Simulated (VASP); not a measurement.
OSZICAR of a VASP run on Pt:

### OSZICAR
```
       N       E                     dE             d eps       ncg     rms          rms(c)
DAV:   1    -0.539094902296E+02   -0.53909E+02   -0.15293E-01 15426   0.182E+00    0.256E+00
DAV:   2    -0.609783917526E+02   -0.70689E+01   -0.20812E+01 17744   0.281E+01    0.253E+01
DAV:   3    -0.538706008896E+02    0.71078E+01   -0.11912E+01 18818   0.220E+01    0.185E+00
DAV:   4    -0.538884930944E+02   -0.17892E-01   -0.35643E-01 13414   0.308E+00    0.179E+00
DAV:   5    -0.538715077863E+02    0.16985E-01   -0.50944E-02 13824   0.138E+00    0.579E-01
DAV:   6    -0.538705968656E+02    0.91092E-03   -0.47577E-03 13406   0.433E-01    0.384E-01
DAV:   7    -0.538702083222E+02    0.38854E-03   -0.24872E-03 13736   0.255E-01    0.194E-01
DAV:   8    -0.538701848886E+02    0.23434E-04   -0.10231E-03 13590   0.204E-01    0.167E-01
DAV:   9    -0.538701215281E+02    0.63361E-04   -0.22662E-04 13214   0.950E-02    0.126E-01
DAV:  10    -0.538700697434E+02    0.51785E-04   -0.10986E-04 13696   0.568E-02    0.383E-02
DAV:  11    -0.538700633489E+02    0.63944E-05   -0.20740E-05 13394   0.234E-02    0.144E-02
DAV:  12    -0.538700630211E+02    0.32782E-06   -0.14533E-06  6814   0.598E-03
   1 F= -.53870063E+02 E0= -.53869496E+02  d E =-.170256E-02
```

**Question.** Which electronic solver shows in the log?

**Answer.** It is blocked Davidson (ALGO = Normal, or the opening steps of other solvers). The INCAR had ALGO = Normal.

**Question.** Can the final energy be trusted as converged?

**Answer.** Only in part: self-consistency was reached, but with too few bands. It stopped with EDIFF = 1E-6, NELM = 100 (PBE GGA, plane waves, VASP's PBE PAW potentials (set 64)).

The cell holds nine (111) planes of fcc Pt, slid along <112> and not relaxed, so atoms across the fault stand only 2.27 Å apart (2.77 Å elsewhere). The energy is that of this strained structure, not of bulk Pt. VASP warned that the highest band is occupied, so more bands are needed.
